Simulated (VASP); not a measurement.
VASP runs on PtAl2 (fluorite) share one base input (PBE GGA, plane waves, VASP's PBE PAW potentials (set 64)) and change the settings named in each case.

**POSCAR**
```
PtAl2
1
    0.0000000000     2.9550000000     2.9550000000
    2.9550000000     0.0000000000     2.9550000000
    2.9550000000     2.9550000000     0.0000000000
Al Pt
2 1
Direct
  0.2500000000   0.2500000000   0.2500000000
  0.7500000000   0.7500000000   0.7500000000
  0.0000000000   0.0000000000   0.0000000000
```

**KPOINTS**
```
Regular mesh
0
gamma
  8 8 8
0 0 0
```

### INCAR
```
ALGO=Normal
EDIFF=1E-6
ENCUT=400
GGA=PE
ISIF=2
ISMEAR=1
LASPH=.True.
LCHARG=.False.
LMAXMIX=6
LREAL=.False.
LWAVE=.False.
NELM=100
PREC=Accurate
SIGMA=0.1
SYSTEM=PtAl2
```

POTCAR, in this order: Al Pt (PBE.64 set). Program: vasp_std.

```json
[
 {"change": "base run", "E(σ→0) (eV/atom)": "-5.4105", "pressure (GPa)": "2.29", "−TS (eV)": "0.0007"},
 {"change": "ISMEAR = -1, SIGMA = 0.05", "E(σ→0) (eV/atom)": "-5.4106", "pressure (GPa)": "2.33", "−TS (eV)": "-0.0125"},
 {"change": "ISMEAR = -1, SIGMA = 0.3", "E(σ→0) (eV/atom)": "-5.4152", "pressure (GPa)": "2.65", "−TS (eV)": "-0.3436"},
 {"change": "ISMEAR = 0", "E(σ→0) (eV/atom)": "-5.4105", "pressure (GPa)": "2.32", "−TS (eV)": "-0.0078"},
 {"change": "ISMEAR = 2, SIGMA = 0.2", "E(σ→0) (eV/atom)": "-5.4102", "pressure (GPa)": "2.31", "−TS (eV)": "-0.0011"},
 {"change": "ISMEAR = 2, SIGMA = 0.01", "E(σ→0) (eV/atom)": "-5.4107", "pressure (GPa)": "2.30", "−TS (eV)": "0.0000"},
 {"change": "SIGMA = 0.2", "E(σ→0) (eV/atom)": "-5.4103", "pressure (GPa)": "2.31", "−TS (eV)": "-0.0027"},
 {"change": "ISMEAR = -5, SIGMA removed", "E(σ→0) (eV/atom)": "?", "pressure (GPa)": "2.29", "−TS (eV)": "0.0000"},
 {"change": "ISMEAR = -4, SIGMA removed", "E(σ→0) (eV/atom)": "-5.3656", "pressure (GPa)": "2.56", "−TS (eV)": "0.0000"}
]
```

Question: Fill in the missing entries.

Answer: 
- ISMEAR = -5, SIGMA removed, E(σ→0) (eV/atom): -5.4158

Unless said otherwise, spin-orbit coupling is left out, though it shifts the bands of the heavy elements here.

Left out are runs that ran out of time, are held back, or changed the cell or the kind of run, fixed moments of cells without a moment, rows past the twelfth, gaps on odd meshes, pressures of charged cells and columns that move by less than the noise.

The compound is PtAl2 in the fluorite structure. The cell was not relaxed at this level. All runs use the one 8×8×8 mesh. The gaps in energy between the tetrahedron runs (ISMEAR = -5 and -4) and those with little smearing are errors of this finite mesh, and close as it is made denser.
